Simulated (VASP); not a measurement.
Calculation: LDA (Ceperley-Alder, Perdew-Zunger), VASP's LDA PAW potentials (set 64) (plane waves; VASP 6.6.1).

Input for VASP

KPOINTS:
```
Automatic mesh
0
Gamma
11 11 11
0 0 0
```

### POSCAR
```
Nb
1
   -1.6836970000     1.6836970000     1.6836970000
    1.6836970000    -1.6836970000     1.6836970000
    1.6836970000     1.6836970000    -1.6836970000
Nb
1
Direct
  0.0000000000   0.0000000000   0.0000000000
```

### INCAR
```
! general
SYSTEM =Nb
PREC   =Accurate
ENCUT  =300
LREAL  =.FALSE.
LASPH  =.TRUE.

! electronic loop
EDIFF  =1E-6
NELM   =100
ALGO   =Normal
LMAXMIX=4

! smearing
ISMEAR =-1
SIGMA  =0.1

! ions
ISIF   =2

! output
LWAVE  =.FALSE.
LCHARG =.FALSE.
```

POTCAR, in this order: Nb_sv (LDA.64 set). Program: vasp_std.

At this cut-off the stress carries a Pulay error, which pulls relaxed volumes low.

What does the run give for the energy per atom (σ→0), pressure, band gap (on the k-mesh)?

| Item | Result |
|---|---|
| energy per atom (σ→0) | -11.128 eV/atom |
| band gap (on the k-mesh) | none (metal, semimetal or under 0.01 eV) |
| pressure | -17.75 GPa |

### OSZICAR
```
...
DAV:   5    -0.116923193633E+02   -0.33852E-02   -0.33837E-02  1838   0.151E+00    0.692E+00
DAV:   6    -0.112205345238E+02    0.47178E+00   -0.88086E-01  1734   0.115E+01    0.237E+00
DAV:   7    -0.111560547726E+02    0.64480E-01   -0.22818E-01  1760   0.549E+00    0.823E-01
DAV:   8    -0.111554095429E+02    0.64523E-03   -0.71761E-03  1324   0.130E+00    0.688E-02
DAV:   9    -0.111554023039E+02    0.72390E-05   -0.44080E-04  1844   0.245E-01    0.151E-02
DAV:  10    -0.111553997342E+02    0.25697E-05   -0.74450E-06  1360   0.340E-02    0.352E-03
DAV:  11    -0.111553996236E+02    0.11065E-06   -0.40817E-07   724   0.533E-03
   1 F= -.11155400E+02 E0= -.11127841E+02  d E =-.551178E-01
```

The structure is bcc Nb from a computed database's entry, with the cell scaled away from the entry's own size, so the pressure partly reflects that scaling; how it stands against other phases isn't given here. The cell was not relaxed at this level. The run is one of a series of settings (GGA removed, POTCAR Nb_sv (LDA.64 set) against the base run), some of them coarse on purpose.
